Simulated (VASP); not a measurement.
# Na3TeBr (Pm-3m) in VASP: single point with PBEsol

Aim: the single point of Na3TeBr with PBEsol.

Program: VASP 6.6.1. These are calculated values, not measurements. Logs are shortened: lines on timing, memory, paths and dates and some standing lists are left out, and cuts for length are marked.

## 1. The crystal as given

Symmetry: Pm-3m, No. 221, cubic system. The conventional cell has a = 6.137 Å, b = 6.137 Å, c = 6.137 Å, α = 90.00°, β = 90.00°, γ = 90.00°. Br (site symmetry m-3m) is surrounded by 12 Na at 4.34 Å. Te (site symmetry m-3m) is surrounded by 6 Na at 3.07 Å. Na (site symmetry 4/mmm) is surrounded by 2 Te at 3.07 Å.

The cell was built by a generator and needn't be a form met in nature.

## 2. Single point, PBEsol

The input, INCAR:

```
SYSTEM = Na3TeBr
ALGO = Normal
EDIFF = 1E-6
ENCUT = 520
GGA = PS
ISIF = 2
ISMEAR = 0
LASPH = .True.
LCHARG = .False.
LREAL = .False.
LWAVE = .False.
NBANDS = 25
NELM = 60
PREC = Accurate
SIGMA = 0.1
```

The input, KPOINTS:

```
k-points
0
Gamma
  4 4 4
  0 0 0
```

The input, POSCAR:

```
Na3TeBr
1.0
    6.1370000000      0.0000000000      0.0000000000
    0.0000000000      6.1370000000      0.0000000000
    0.0000000000      0.0000000000      6.1370000000
Br Te Na
1 1 3
Direct
    0.0000000000      0.0000000000      0.0000000000
    0.5000000000      0.5000000000      0.5000000000
    0.5000000000      0.5000000000      0.0000000000
    0.5000000000      0.0000000000      0.5000000000
    0.0000000000      0.5000000000      0.5000000000
```

Potentials or basis: VASP PAW PBE potentials, release 64 (Br, Te, Na_pv).

The run is started by

```sh
> cat potpaw_PBE.64/Br/POTCAR potpaw_PBE.64/Te/POTCAR potpaw_PBE.64/Na_pv/POTCAR > POTCAR
> mpirun -np 1 vasp_std > vasp.out
```

OUTCAR:

```text
SYSTEM = Na3TeBr
   EDIFF = 1E-6
   ENCUT = 520
   GGA = PS
   ISIF = 2
   ISMEAR = 0
   LASPH = .True.
   LREAL = .False.
   NELM = 60
   PREC = Accurate

 ion  position               nearest neighbor table
   1  0.000  0.000  0.000-
   2  0.500  0.500  0.500-   3 3.07   4 3.07   5 3.07   3 3.07   4 3.07   5 3.07
   3  0.500  0.500  0.000-   2 3.07   2 3.07
   4  0.500  0.000  0.500-   2 3.07   2 3.07
   5  0.000  0.500  0.500-   2 3.07   2 3.07

  LATTYP: Found a simple cubic cell.
 ALAT       =     6.1370000000

  Lattice vectors:

 A1 = (   6.1370000000,   0.0000000000,   0.0000000000)
 A2 = (   0.0000000000,   6.1370000000,   0.0000000000)
 A3 = (   0.0000000000,   0.0000000000,   6.1370000000)

Analysis of symmetry for initial positions (statically):
=====================================================================
 Subroutine PRICEL returns:
 Original cell was already a primitive cell.

 Routine SETGRP: Setting up the symmetry group for a
 simple cubic supercell.

 Subroutine GETGRP returns: Found 48 space group operations
 (whereof 48 operations were pure point group operations)
 out of a pool of 48 trial point group operations.

The static configuration has the point symmetry O_h .

Analysis of symmetry for dynamics (positions and initial velocities):
=====================================================================
 Subroutine PRICEL returns:
 Original cell was already a primitive cell.

 Routine SETGRP: Setting up the symmetry group for a
 simple cubic supercell.

 Subroutine GETGRP returns: Found 48 space group operations
 (whereof 48 operations were pure point group operations)
 out of a pool of 48 trial point group operations.

The dynamic configuration has the point symmetry O_h .

 Subroutine INISYM returns: Found 48 space group operations
 (whereof 48 operations are pure point group operations),
 and found     1 'primitive' translations

----------------------------------------------------------------------------------------

                                     Primitive cell

  volume of cell :     231.1364

  direct lattice vectors                    reciprocal lattice vectors
     6.137000000  0.000000000  0.000000000     0.162946065  0.000000000  0.000000000
     0.000000000  6.137000000  0.000000000     0.000000000  0.162946065  0.000000000
     0.000000000  0.000000000  6.137000000     0.000000000  0.000000000  0.162946065

  length of vectors
[... 74 lines left out ...]
   LREAL  =      F    real-space projection
   EDIFFG = 0.1E-04   stopping-criterion for IOM
   NSW    =      0    number of steps for IOM
   IBRION =     -1    ionic relax: 0-MD 1-quasi-New 2-CG
   NFREE  =      0    steps in history (QN), initial steepest desc. (CG)
   ISIF   =      2    stress and relaxation
   ISYM   =      2    0-nonsym 1-usesym 2-fastsym
   POTIM  = 0.5000    time-step for ionic-motion
   TEBEG  =    0.0;   TEEND  =   0.0 temperature during run
   PSTRESS=    0.0 pullay stress
   NELECT =      34.0000    total number of electrons
   NUPDOWN=      -1.0000    fix difference up-down
   EMIN   =  10.00;   EMAX   =-10.00  energy-range for DOS
   EFERMI =   0.00;   METHOD = LEGACY
   ISMEAR =     0;   SIGMA  =   0.10  broadening in eV -4-tet -1-fermi 0-gaus
   EFERMI_NEDOS =   21; number of points for ismear=-14 and -15
   IALGO  =     38    algorithm
   IMIX   =      4    mixing-type and parameters
     AMIX     =   0.40;   BMIX     =  1.00
     AMIX_MAG =   1.60;   BMIX_MAG =  1.00
  volume/ion in A,a.u.               =      46.23       311.96
  Fermi-wavevector in a.u.,A,eV,Ry     =   0.864195  1.633091 10.161277  0.746833
  Thomas-Fermi vector in A             =   1.982256
   LORBIT       =      0    0 simple, 1 ext, 2 COOP (PROOUT), +10 PAW based schemes
   GGA     = PS    functional components
   LHFCALC =     F    Hartree Fock is set to
   AEXX    =    0.0000 exact exchange contribution
   IVDW    =     0    specifies the selected vdW correction
   LEPSILON=     F    determine dielectric tensor
   LRPA    =     F    only Hartree local field effects (RPA)
 non-spin polarized calculation
 Gauss-broadening in eV      SIGMA  =   0.10
  energy-cutoff  :      520.00
  volume of cell :      231.14
 maximum number of plane-waves:      6239
 NGX is ok and might be reduce to    48
   NGX = 23   NGY = 23   NGZ = 23

 number of electron      34.0000019 magnetization

 Free energy of the ion-electron system (eV)
  ---------------------------------------------------
  ext. energy  EPLUGINS =         0.00000000
  ---------------------------------------------------
  free energy    TOTEN  =       -13.87162525 eV

  energy without entropy =      -13.87162525  energy(sigma->0) =      -13.87162525

 E-fermi :  -1.2020     XC(G=0):  -6.0373

 val. band max:       -1.6534367547   @ k =   0.0000   0.0000   0.0000
 cond. band min:       0.5272269513   @ k =   0.0000   0.0000   0.0000
 fundamental gap:      2.1806637060
 Fermi energy:        -1.2020034879

 k-point     1 :       0.0000    0.0000    0.0000
  band No.  band energies     occupation
      1     -24.7666      2.00000
      2     -24.7666      2.00000
      3     -24.7666      2.00000
      4     -24.7659      2.00000
      5     -24.7659      2.00000
      6     -24.7659      2.00000
[... 269 lines left out ...]
     24       5.0199      0.00000
     25       5.2477      0.00000

------------------------ aborting loop because EDIFF is reached ----------------------------------------

  FORCE on cell =-STRESS in cart. coord.  units (eV):
  Direction    XX          YY          ZZ          XY          YZ          ZX
  --------------------------------------------------------------------------------------
  -------------------------------------------------------------------------------------
  Total       -2.4551873     -2.4551873     -2.4551873      0.0000000     -0.0000000     -0.0000000
  in kB      -17.0187178    -17.0187178    -17.0187178      0.0000000     -0.0000000     -0.0000000
  external PRESSURE =     -17.0187178 kB  Pullay stress =       0.0000000 kB

 VOLUME and BASIS-vectors are now :
 -----------------------------------------------------------------------------
  energy-cutoff  :      520.00
  volume of cell :      231.14
      direct lattice vectors                 reciprocal lattice vectors
     6.137000000  0.000000000  0.000000000     0.162946065  0.000000000  0.000000000
     0.000000000  6.137000000  0.000000000     0.000000000  0.162946065  0.000000000
     0.000000000  0.000000000  6.137000000     0.000000000  0.000000000  0.162946065

 POSITION                                       TOTAL-FORCE (eV/Angst)
 -----------------------------------------------------------------------------------
      0.00000      0.00000      0.00000         0.000000      0.000000      0.000000
      3.06850      3.06850      3.06850         0.000000      0.000000      0.000000
      3.06850      3.06850      0.00000         0.000000      0.000000      0.000000
      3.06850      0.00000      3.06850         0.000000      0.000000      0.000000
      0.00000      3.06850      3.06850         0.000000      0.000000      0.000000
 -----------------------------------------------------------------------------------
    total drift:                                0.000000      0.000000     -0.000000

  FREE ENERGIE OF THE ION-ELECTRON SYSTEM (eV)
  ---------------------------------------------------
  free  energy   TOTEN  =       -13.8716252538 eV

  energy  without entropy=      -13.8716252538  energy(sigma->0) =      -13.87162525
```

OSZICAR:

```text
N       E                     dE             d eps       ncg     rms          rms(c)
DAV:   1     0.249735376556E+03    0.24974E+03   -0.15479E+04   556   0.118E+03
DAV:   2     0.111995980025E+02   -0.23854E+03   -0.22617E+03   558   0.294E+02
DAV:   3    -0.140611915573E+02   -0.25261E+02   -0.24927E+02   596   0.101E+02
DAV:   4    -0.149201733581E+02   -0.85898E+00   -0.85716E+00   566   0.187E+01
DAV:   5    -0.149426493597E+02   -0.22476E-01   -0.22474E-01   693   0.315E+00    0.340E+00
DAV:   6    -0.139837066018E+02    0.95894E+00   -0.12327E+00   545   0.449E+00    0.199E+00
DAV:   7    -0.138406471295E+02    0.14306E+00   -0.45765E-01   586   0.257E+00    0.122E+00
DAV:   8    -0.138668101449E+02   -0.26163E-01   -0.36493E-02   532   0.114E+00    0.214E-01
DAV:   9    -0.138695127105E+02   -0.27026E-02   -0.43065E-03   606   0.349E-01    0.144E-01
DAV:  10    -0.138715094107E+02   -0.19967E-02   -0.31620E-03   553   0.201E-01    0.481E-02
DAV:  11    -0.138715211404E+02   -0.11730E-04   -0.38970E-04   610   0.899E-02    0.395E-02
DAV:  12    -0.138716202453E+02   -0.99105E-04   -0.17324E-04   457   0.523E-02    0.234E-02
DAV:  13    -0.138716196577E+02    0.58765E-06   -0.10532E-05   541   0.184E-02    0.423E-03
DAV:  14    -0.138716252820E+02   -0.56243E-05   -0.89584E-06   439   0.118E-02    0.102E-03
DAV:  15    -0.138716252538E+02    0.28214E-07   -0.14195E-07   417   0.265E-03
   1 F= -.13871625E+02 E0= -.13871625E+02  d E =-.383500E-11
```

Wall time 39 s (1 thread of Intel Xeon Platinum 8488C (Sapphire Rapids), shared host); peak memory 0.34 GiB.

Results:

| Quantity | Value |
| --- | --- |
| Free energy | -13.8716 eV |
| Pressure | -1.7 GPa |
| Band gap on the k mesh | 2.18 eV, direct |

Levels at points of the mesh, in eV from the valence-band top:
| k point | band 13 | band 14 | band 15 | band 16 | band 17 | band 18 | band 19 | band 20 | band 21 | band 22 |
| --- | --- | --- | --- | --- | --- | --- | --- | --- | --- | --- |
| (0.00, 0.00, 0.00) | -0.54 | -0.54 | 0.00 | 0.00 | 0.00 | 2.18 | 4.24 | 4.24 | 6.85 | 6.85 |
| (0.50, 0.00, 0.00) | -0.55 | -0.35 | -0.35 | -0.18 | -0.18 | 3.60 | 4.28 | 4.90 | 5.69 | 5.89 |
| (0.50, 0.50, 0.00) | -0.95 | -0.33 | -0.15 | -0.09 | -0.09 | 3.76 | 3.90 | 5.55 | 5.55 | 5.56 |
| (0.50, 0.50, 0.50) | -0.59 | -0.59 | -0.49 | -0.49 | -0.49 | 4.72 | 4.72 | 4.72 | 5.87 | 5.87 |

Caveat: the PAW data sets were made with another functional, which shifts forces and pressure a little; spin-orbit coupling is left out, which moves the levels of the heavy elements.
